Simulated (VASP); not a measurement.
Data:

```
Zr
1.0
    6.45965     0.00000     0.00000
    3.22982     5.59422     0.00000
    0.00000     0.00000    21.85880
Zr
16
Direct
  0.83333   0.33333   0.32221
  0.33333   0.33333   0.32221
  0.83333   0.83333   0.32221
  0.33333   0.83333   0.32221
  0.00000   0.00000   0.44074
  0.50000   0.00000   0.44074
  0.00000   0.50000   0.44074
  0.50000   0.50000   0.44074
  0.83333   0.33333   0.55926
  0.33333   0.33333   0.55926
  0.83333   0.83333   0.55926
  0.33333   0.83333   0.55926
  0.00000   0.00000   0.67779
  0.50000   0.00000   0.67779
  0.00000   0.50000   0.67779
  0.50000   0.50000   0.67779
```

The numbers are results of PBE GGA, VASP's PBE PAW potentials (set 64) (plane waves; VASP), not measurements. Run with PREC = Normal, EDIFF = 1E-5, 400 eV cut-off, 5×5×1 Γ-centred mesh, first-order Methfessel-Paxton smearing of 0.10 eV, potentials Zr_sv.

Question: The ions are relaxed. Which structure does the run end with?

Answer: 
```
Zr
1.0
    6.45965     0.00000     0.00000
    3.22982     5.59422     0.00000
    0.00000     0.00000    21.85880
Zr
16
Cartesian
  6.45964   1.86474   7.16709
  3.22982   1.86474   7.16709
  8.07456   4.66185   7.16709
  4.84473   4.66185   7.16709
  0.00000   0.00000   9.58991
  3.22982   0.00000   9.58991
  1.61491   2.79711   9.58991
  4.84474   2.79711   9.58991
  6.45964   1.86474  12.26889
  3.22982   1.86474  12.26889
  8.07456   4.66185  12.26889
  4.84473   4.66185  12.26889
  0.00000   0.00000  14.69171
  3.22982   0.00000  14.69171
  1.61491   2.79711  14.69171
  4.84474   2.79711  14.69171
```

Question: How much energy does the relaxation gain?

Answer: The energy (σ→0) changes by -26.8 meV/atom, in 8 ionic steps.

| step | E(σ→0) (eV) | max force (eV/Å) | pressure (GPa) | volume (Å³) |
|---|---|---|---|---|
| 1 | -128.5618 | 0.670 | -1.93 | 789.90 |
| 2 | -128.7904 | 0.397 | -1.64 | 789.90 |
| 3 | -128.9439 | 0.123 | -0.96 | 789.90 |
| 4 | -128.9554 | 0.102 | -0.88 | 789.90 |
| 5 | -128.9799 | 0.072 | -0.64 | 789.90 |
| 6 | -128.9812 | 0.101 | -0.12 | 789.90 |
| 7 | -128.9887 | 0.059 | -0.39 | 789.90 |
| 8 | -128.9903 | 0.029 | -0.46 | 789.90 |

The cell is a thin slab with vacuum, built from Zr (hcp): (001) face.
